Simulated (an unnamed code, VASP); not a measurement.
**GaS (Ga2S2, 1 layer) in two plane-wave programs**

One calculation is typed for both programs; each brings its own data sets. How far apart do they land? Of the first pair: The structure shown is the start of the unnamed-code relaxation below; VASP solves that cell, so the two are compared at the walk's first step.

Program: the unnamed code. Level of theory: plane waves, with VASP 6.6.1 beside it; PBE. Results are calculated unless marked as measured.

### 1. The structure

The cell holds 4 atoms: 2 S and 2 Ga. Its edges and angles: a = 3.588 Å, b = 3.588 Å, c = 26.439 Å, α = 90.0°, β = 90.0°, γ = 120.0°. Vacuum lies along c.

### 2. The unnamed code: relaxation, PBE

The unnamed code runs on its default PAW (the set named soft_2) files.

The two programs are compared at the cell with which this relaxation starts, whose forces are those of its first step.

input.yaml

```yaml
crystal:
  lattice:
    - [3.588, 0.0, 0.0]
    - [-1.794, 3.1072991488, 0.0]
    - [0.0, 0.0, 26.4387516104]
  atoms:
    - { symbol: S, position: [0.3333333333, 0.6666666667, 0.4160559531] }
    - { symbol: Ga, position: [0.0, 0.0, 0.4538556125] }
    - { symbol: Ga, position: [0.0, 0.0, 0.5461443875] }
    - { symbol: S, position: [0.3333333333, 0.6666666667, 0.5839440469] }
kpoints:
  mp_grid: { grid: [12, 12, 1] }
hamiltonian:
  xc: pbe
scf:
  occupations: { method: fermi_dirac, width: 0.05 }
  convergence: { dr2_threshold: 1.0e-08 }
efield:
  axis: 3
  dipole_correction: true
  ramp_position: 0.97
  ramp_width: 0.04
relax:
  f_tol: 0.01
  cell: { fix: [c, alpha, beta] }
output:
  write_potential: true
  write_density: true
  volumetric_format: npy
```

The run is started by

```bash
> dft run input.yaml --threads 4 --pin off --max-ram 8192MiB --backend cpu --events-out ev --progress --plain --runs-dir out
```

Numbers of over 12 decimals in the logs are rounded to 6 here.

Log:

```text
Warning: relax.cell: scf.convergence.dr2_threshold = 1e-8 eV is looser than the 4e-10 eV advised for a relaxation that steers and ends on the stress (1e-10 eV for each atom of the cell: 4). What an SCF threshold leaves in a stress goes as its square root, and in the free energy as the threshold itself, and one threshold admits the most on a small cell: [figures from the program's tests cut] Set scf.convergence.dr2_threshold to 4e-10 eV or tighter. The threshold is an SCF's pass mark: one that does not reach it within its budget of iterations ends unconverged, or closes short of it on a stop that the run arms, and scf.convergence.dr2_threshold's page says what that costs each kind of run
Engine: dft, aarch64-unknown-linux-gnu
Pseudopotentials: kind: paw
Pseudopotential: S, paw, valence charge 6, recommended cutoff 420 eV (normal), S.paw
Pseudopotential: Ga, paw, valence charge 13, recommended cutoff 420 eV (normal), Ga.paw
Functional definition: PBE
  parameter kappa = 0.804
  parameter beta = 0.066725
  exchange = pbe_x(kappa = kappa, mu = beta*pi^2/3)
  correlation = pbe_c(beta = beta)
Crystal: 4 atoms, lattice volume = 294.765 Å³
Basis set: ecut = 420 eV, 5663 PW (Γ), exchange–correlation on 48×48×360 points (8 copies of the dense FFT grid, shifted against one another)
Bands: 23, of which v1, the nominal top of the filled ones, is band 19 counted from 1 (18 counted from 0)
Symmetry: 6 space group operations
k-points: 19 of 144 (time reversal used)
Non-local potential: S, projectors of the file, l = 0: 2, l = 1: 2, l = 2: 2
Non-local potential: Ga, projectors of the file, l = 0: 2, l = 1: 2, l = 2: 3, l = 3: 1
PAW form: soft (Blöchl's): semilocal exchange-correlation on the pseudo side does not see the compensation charge
PAW one-centre angular grid: S, 110 points (default); XC on 64 Gauss nodes
PAW one-centre angular grid: Ga, 590 points (default); XC on 64 Gauss nodes
Initial density: superposition of atomic densities (neutral atoms: chi_scale 0, normalization atom), corrected by the library's trained network
Initial wavefunctions: pseudopotential atomic-orbital guess
Functional: x = pbe(κ = 0.804, μ = 0.219515), c = pbe(β = 0.066725)
SCF iter   1: F=—  HF=-9372.686634 eV  |F-HF|=—  |Δ(HF+E_count)|=         —  Δρ=1.06e-3  dr2=5.25e-3  ethr=1.77e-3  p=0.000 e·Å  D=5.13e-6 V/Å  ΔV_dip=-0.00 eV  dr2_dipole=7.89e-11  V_vac-E_F(+/−)=4.83/4.83 eV  ⟨swp⟩=8.2  Hψ=2525  notcnv=0
efield: sawtooth ramp at fractional position 0.9700 (set: `efield.ramp_position`, or a place that a band, a saddle search or an elastic batch's reference lends), width 0.0400; the density the first Hamiltonian is built on has a dipole p = 0.000 e·Å; the dipole correction subtracts the counter field D = 5.13e-6 V/Å, which shifts the + side's vacuum level by -0.00 eV against the − side's; the planar-averaged density in the ramp window peaks in size at 6.9e-6 e/Å³
preconditioner: auto → none  [insulator: Δε(μ)=2.273 eV  Ē_g=14.325 eV  σ=0.050 eV  W_gap=1.00  n_scr=16 (ndim 8)  ℏωp=13.3 eV  f_vac=0.697  D(μ)=0.00/eV (n_scr^D=0)  ε∞_Penn≈1.9]
SCF iter   2: F=—  HF=-9372.686781 eV  |F-HF|=—  |Δ(HF+E_count)|=   1.47e-4  Δρ=5.46e-4  dr2=3.75e-3  ethr=1.38e-5  p=0.000 e·Å  D=2.12e-7 V/Å  ΔV_dip=-0.00 eV  dr2_dipole=1.57e-9  V_vac-E_F(+/−)=4.76/4.76 eV  ⟨swp⟩=2.2  Hψ=959  notcnv=0
SCF iter   3: F=—  HF=-9372.686241 eV  |F-HF|=—  |Δ(HF+E_count)|=   5.41e-4  Δρ=3.00e-4  dr2=3.14e-4  ethr=9.88e-6  p=0.000 e·Å  D=1.17e-5 V/Å  ΔV_dip=-0.00 eV  dr2_dipole=2.15e-9  V_vac-E_F(+/−)=4.81/4.81 eV  ⟨swp⟩=2.1  Hψ=560  notcnv=0
SCF iter   4: F=—  HF=-9372.686709 eV  |F-HF|=—  |Δ(HF+E_count)|=   4.68e-4  Δρ=1.15e-4  dr2=2.35e-5  ethr=8.25e-7  p=-0.000 e·Å  D=-1.24e-5 V/Å  ΔV_dip=0.00 eV  dr2_dipole=1.16e-8  V_vac-E_F(+/−)=4.79/4.79 eV  ⟨swp⟩=2.4  Hψ=667  notcnv=0
SCF iter   5: F=—  HF=-9372.686963 eV  |F-HF|=—  |Δ(HF+E_count)|=   2.54e-4  Δρ=3.34e-5  dr2=2.25e-6  ethr=6.19e-8  p=0.000 e·Å  D=5.51e-5 V/Å  ΔV_dip=-0.00 eV  dr2_dipole=1.24e-7  V_vac-E_F(+/−)=4.78/4.78 eV  ⟨swp⟩=2.5  Hψ=823  notcnv=0
SCF iter   6: F=—  HF=-9372.686992 eV  |F-HF|=—  |Δ(HF+E_count)|=   2.88e-5  Δρ=1.62e-5  dr2=6.41e-6  ethr=5.92e-9  p=-0.000 e·Å  D=-1.89e-4 V/Å  ΔV_dip=0.01 eV  dr2_dipole=1.77e-6  V_vac-E_F(+/−)=4.79/4.78 eV  ⟨swp⟩=2.4  Hψ=803  notcnv=0
SCF iter   7: F=—  HF=-9372.686991 eV  |F-HF|=—  |Δ(HF+E_count)|=   1.76e-7  Δρ=8.71e-6  dr2=1.39e-6  ethr=5.92e-9  p=0.000 e·Å  D=9.37e-5 V/Å  ΔV_dip=-0.00 eV  dr2_dipole=3.76e-7  V_vac-E_F(+/−)=4.78/4.78 eV  ⟨swp⟩=2.1  Hψ=530  notcnv=0
[...]
Basis set: ecut = 420 eV, 5825 PW (Γ), exchange–correlation on 50×50×360 points (8 copies of the dense FFT grid, shifted against one another)
Initial wavefunctions: pseudopotential atomic-orbital guess (no wavefunctions were taken with the density)
iter 1 solved again at ethr=7.51e-8 eV; its pass at ethr=3.10e-3 eV (dr2=2.85e-5 eV) is discarded
SCF iter   1: F=—  HF=-9372.789920 eV  |F-HF|=—  |Δ(HF+E_count)|=         —  Δρ=1.93e-4  dr2=2.56e-6  ethr=7.51e-8  p=0.000 e·Å  D=1.87e-6 V/Å  ΔV_dip=-0.00 eV  dr2_dipole=3.01e-11  V_vac-E_F(+/−)=4.99/4.99 eV  ⟨swp⟩=4.1  Hψ=4049  notcnv=0
efield: sawtooth ramp at fractional position 0.9700 (set: `efield.ramp_position`, or a place that a band, a saddle search or an elastic batch's reference lends), width 0.0400; the density the first Hamiltonian is built on has a dipole p = 0.000 e·Å; the dipole correction subtracts the counter field D = 1.87e-6 V/Å, which shifts the + side's vacuum level by -0.00 eV against the − side's; the planar-averaged density in the ramp window peaks in size at 4.9e-6 e/Å³
preconditioner: auto → none  [insulator: Δε(μ)=2.367 eV  Ē_g=14.044 eV  σ=0.050 eV  W_gap=1.00  n_scr=16 (ndim 8)  ℏωp=13.2 eV  f_vac=0.691  D(μ)=0.00/eV (n_scr^D=0)  ε∞_Penn≈1.9]
SCF iter   2: F=—  HF=-9372.793263 eV  |F-HF|=—  |Δ(HF+E_count)|=   3.34e-3  Δρ=9.68e-5  dr2=9.53e-7  ethr=6.73e-9  p=-0.000 e·Å  D=-1.14e-6 V/Å  ΔV_dip=0.00 eV  dr2_dipole=3.10e-10  V_vac-E_F(+/−)=4.99/4.99 eV  ⟨swp⟩=3.8  Hψ=962  notcnv=0
SCF iter   3: F=—  HF=-9372.794838 eV  |F-HF|=—  |Δ(HF+E_count)|=   1.57e-3  Δρ=2.42e-5  dr2=2.59e-6  ethr=2.51e-9  p=0.000 e·Å  D=1.63e-5 V/Å  ΔV_dip=-0.00 eV  dr2_dipole=1.30e-8  V_vac-E_F(+/−)=4.98/4.98 eV  ⟨swp⟩=3.0  Hψ=840  notcnv=0  recentre
SCF iter   4: F=—  HF=-9372.794991 eV  |F-HF|=—  |Δ(HF+E_count)|=   1.53e-4  Δρ=6.49e-6  dr2=4.71e-8  ethr=2.51e-9  p=-0.000 e·Å  D=-1.20e-5 V/Å  ΔV_dip=0.00 eV  dr2_dipole=1.00e-8  V_vac-E_F(+/−)=4.99/4.98 eV  ⟨swp⟩=3.3  Hψ=888  notcnv=0
SCF iter   5: F=—  HF=-9372.795017 eV  |F-HF|=—  |Δ(HF+E_count)|=   2.66e-5  Δρ=2.59e-6  dr2=1.37e-7  ethr=1.24e-10  p=0.000 e·Å  D=2.74e-5 V/Å  ΔV_dip=-0.00 eV  dr2_dipole=3.91e-8  V_vac-E_F(+/−)=4.98/4.99 eV  ⟨swp⟩=3.2  Hψ=782  notcnv=0
SCF iter   6: F=-9372.795021 eV  HF=-9372.795021 eV  |F-HF|=6.97e-7  |Δ(HF+E_count)|=   3.36e-6  Δρ=6.34e-7  dr2=1.35e-9  ethr=2.63e-11  p=-0.000 e·Å  D=-3.90e-7 V/Å  ΔV_dip=0.00 eV  dr2_dipole=1.50e-10  V_vac-E_F(+/−)=4.98/4.98 eV  ⟨swp⟩=8.3  Hψ=3286  notcnv=0
SCF 5 converged in 6 iterations: F = -9372.795021 eV  dr2 = 1.35e-9
relax step   5: F+E_penalty+E_count = -9372.79502147 eV  Δ(F+E_penalty+E_count) = -3.801e-4 eV  max|allowed force component| = 1.329e-3 eV/Å  Δτ_max = 0.0000 Å  P = +0.005 GPa  Ω = 301.462 Å³  fix = [c, alpha, beta]  reactions: c +0.002 GPa  stress off target by 5.66e-3 GPa on what of the cell is left free  SCF on the basis re-selected at this cell (its energy is not comparable with the rows above)  (6 SCF iters)
basis re-selected at this cell: Δ(F+E_penalty+E_count) = -3.801e-4 eV, ΔP = -0.001 GPa vs the last step (what re-selecting the basis moved, of the pressure what is left beyond the Pulay correction that the steps carried, after the strain that the cell walked since its last selection, with what the two solves' SCF thresholds leave and, on support functions, any second-order correction that the steps lacked; it is no measure of the basis error at this ecutwfc). The dense FFT grid was sized anew with the basis: this SCF ran on 25×25×180 points, the steps before it on 24×24×180, so part of this shift can come from that change (see relax.cell in the input reference). [rest of the remark cut]
WARN: The input density's exchange-correlation potential varies sharply where the density is thin. Do not read a vacuum level from v_tot or v_xc, or from such a field of the output density. On a cell that repeats whose density bears no net charge and no dipole along the vacuum's axis use v_es (v_loc + v_h of the components); under efield.dipole_correction with no amplitude use v_es + v_field, which holds any external [...]
SCF converged after 6 iterations
Free energy (F): -9372.795021 eV
Harris-Foulkes:  -9372.795021 eV  (|F-HF|=6.97e-7)
Internal energy: -9372.795021 eV  (E = F + TS)
E sigma→0 (E₀):  -9372.795021 eV
Fermi energy:    -1.574174 eV
Dipole field:    D = 0.000013 V/Å  (p = 0.000022 e·Å, saw-weighted, corrected)
Work function:   Φ+ = 4.9847 eV   Φ− = 4.9850 eV
Levels:          The Fermi level and band energies are counted from a zero that moves with the ramp; work functions are not
--- Per-component energies (eV) ---
  E_band       = -479.110478
  E_kinetic    = 442.664204
  E_local      = -34671.395845  (includes V_loc(G=0)·N_el)
  E_nonlocal   = 907.639056
  E_hartree    = 16982.669360
  E_xc         = -330.957850
  E_vxc        = -288.887549  (∫ρ·V_xc dr)
  E_paw        = -5179.513010  (= ΣΔE_a)
  E_vpaw       = -834.472125  (= ΣTr[D̂ρ^β])
  E_aug_tail   = -0.000203  (compensation charges beyond the density's cutoff)
  E_efield     = 0.000000  (sawtooth field / dipole correction)
  E_vefield    = -0.000131  (∫n·V_field dr)
  E_ewald      = 12476.099268
  E_smearing   = -0.000000  (= −TS)
  E_closure    = -0.000000  (closes the sum)
  Σ components = -9372.795021   (vs F -9372.795021, Δ=0.00e0)
--- Forces (eV/Å), atoms counted from 1 ---
  atom   1  S      0.00000000    -0.00000000    -0.00132994
  atom   2  Ga     0.00000000     0.00000000     0.00067698
  atom   3  Ga     0.00000000     0.00000000    -0.00054499
  atom   4  S      0.00000000    -0.00000000     0.00119361
  max |Σ_I F_I| component: 4.35e-6 eV/Å
--- Stress (GPa, compression-positive) ---
        0.005660       0.000000       0.000000
        0.000000       0.005660       0.000000
        0.000000       0.000000       0.002362
  P = ⅓ Tr σ = 0.0046 GPa (0.046 kbar)
--- Band table (eV; the first three rows and the last of 19) ---
  k-point 0: bands = [... 15 lower, -3.7417, -3.6459, -3.6459, -2.9287, -0.4548, 0.6418, 2.4270, 2.4270]
  k-point 1: bands = [... 15 lower, -4.1098, -3.8495, -3.7414, -2.8592, -0.0565, 1.0158, 2.0984, 2.5591]
  k-point 2: bands = [... 15 lower, -4.8655, -4.1195, -3.9832, -2.8275, 0.5026, 0.9641, 2.2757, 2.8413]
  k-point 18: bands = [... 15 lower, -6.5283, -4.9976, -4.3812, -4.1716, -0.0558, 0.9364, 2.1401, 2.9711]
--- Relaxed structure (4 steps of the walk, 4 accepted, 1 SCFs on fresh bases) ---
  F+E_penalty+E_count = -9372.79502147 eV   max|allowed force component| = 1.329e-3 eV/Å   (the final SCF, on the basis selected at the relaxed cell)
  cell:  # Å, volume = 301.4618 Å³
    - [3.628527, 1.4997998236799435e-18, 0]
    - [-1.814263, 3.142397, 0]
    - [0, 0, 26.4387516104]
  atoms:
    - { symbol: S, position: [0.333333, 0.666667, 0.412287] }
    - { symbol: Ga, position: [-4.832520079690635e-19, -3.7007434155248937e-17, 0.453265] }
    - { symbol: Ga, position: [4.830428522760043e-19, -3.7007434155248937e-17, 0.546735] }
    - { symbol: S, position: [0.333333, 0.666667, 0.587713] }
```

Run time: 13 s. Hardware: 4 threads of Arm Neoverse V2, shared host; peak memory 0.58 GiB.

(Continued in part 2 of 2.)

[Lines on the potential files, build, host, timing and source positions are cut from VASP's logs without a mark.]

[Logs are printed without paths, hosts, clocks, repeated set-up lines and the standing remarks that a program may print on its own settings, such as how far it seeks lower states.]

[Hosts, paths, dates, database ids (printed as entryN), source tags and the programs' standing remarks are cut or masked in the printed files.]

[VASP runs that did not converge can be left out without a line of their own.]
